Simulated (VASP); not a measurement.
Calculation: HSEsol screened hybrid, VASP's PBE PAW potentials (set 64) (plane waves; VASP).

VASP ran on this input.

**INCAR**
```
! general
SYSTEM   = TlCl
PREC     = Accurate
ENCUT    = 520   ! plane-wave cut-off (eV)
LREAL    = .False.
LASPH    = .True.   ! aspherical one-centre terms
ISYM     = 3

! electronic loop
EDIFF    = 1E-6
NELM     = 60   ! most electronic steps
ALGO     = Normal
LMAXMIX  = 4

! smearing
ISMEAR   = 0   ! Gaussian
SIGMA    = 0.05

! functional
GGA      = PS
LHFCALC  = .True.
AEXX     = 0.25
HFSCREEN = 0.2
PRECFOCK = Fast

! ions
ISIF     = 2   ! forces and stress, cell fixed

! output
LWAVE    = .False.
LCHARG   = .False.
```

File POSCAR:
```
TlCl
3.9334530
  0.9999998743   0.0000000000   0.0000000000
  0.0000000000   0.9999998743   0.0000000000
  0.0000000000   0.0000000000   0.9999998743
Tl Cl
1 1
Cart
  0.0000000000   0.0000000000   0.0000000000
  0.4999999372   0.4999999372   0.4999999372
```

File KPOINTS:
```
K-points
0
G
  6 6 6
```

POTCAR, in this order: Tl_d Cl (PBE.64 set). Program: vasp_std. Read from the step before: WAVECAR.

Output of the run:

OSZICAR:
```
       N       E                     dE             d eps       ncg     rms          rms(c)
DAV:   1    -0.746840918814E+01   -0.74684E+01   -0.29964E-01   560   0.449E+00    0.639E-01
DAV:   2    -0.747156665890E+01   -0.31575E-02   -0.26163E-02   566   0.886E-01    0.300E-01
DAV:   3    -0.747133464279E+01    0.23202E-03   -0.13598E-03   688   0.302E-01    0.131E-01
DAV:   4    -0.747124550368E+01    0.89139E-04   -0.11633E-04   652   0.102E-01    0.672E-02
DAV:   5    -0.747121686813E+01    0.28636E-04   -0.27977E-05   700   0.473E-02    0.393E-02
DAV:   6    -0.747120783648E+01    0.90316E-05   -0.85404E-06   614   0.236E-02    0.244E-02
DAV:   7    -0.747120483692E+01    0.29996E-05   -0.23289E-06   510   0.130E-02    0.155E-02
DAV:   8    -0.747120386894E+01    0.96798E-06   -0.81301E-07   316   0.802E-03
   1 F= -.74712039E+01 E0= -.74712039E+01  d E =-.249769E-11
```

**OUTCAR**
```
------------------------ aborting loop because EDIFF is reached ----------------------------------------
  FORCE on cell =-STRESS in cart. coord.  units (eV):
  Direction    XX          YY          ZZ          XY          YZ          ZX
  --------------------------------------------------------------------------------------
  Total       -0.9728656     -0.9728656     -0.9728656      0.0000000      0.0000000     -0.0000000
  in kB      -25.6118929    -25.6118929    -25.6118929      0.0000000      0.0000000     -0.0000000
  external PRESSURE =     -25.6118929 kB  Pullay stress =       0.0000000 kB
  volume of cell :       60.86
      direct lattice vectors                 reciprocal lattice vectors
     3.933452506  0.000000000  0.000000000     0.254229585  0.000000000  0.000000000
     0.000000000  3.933452506  0.000000000     0.000000000  0.254229585  0.000000000
     0.000000000  0.000000000  3.933452506     0.000000000  0.000000000  0.254229585
  FREE ENERGIE OF THE ION-ELECTRON SYSTEM (eV)
  ---------------------------------------------------
  free  energy   TOTEN  =        -7.4712038689 eV

  energy  without entropy=       -7.4712038689  energy(sigma->0) =       -7.47120387

  exchange ACFDT corr.  =         0.00000000  see jH, gK, PRB 81, 115126
```
(Selected blocks of OUTCAR.)

The compound is TlCl in the CsCl type structure. This cell is one point of a volume scan, at 1.03 of the reference volume. The cell's shape comes from a PBE relaxation.
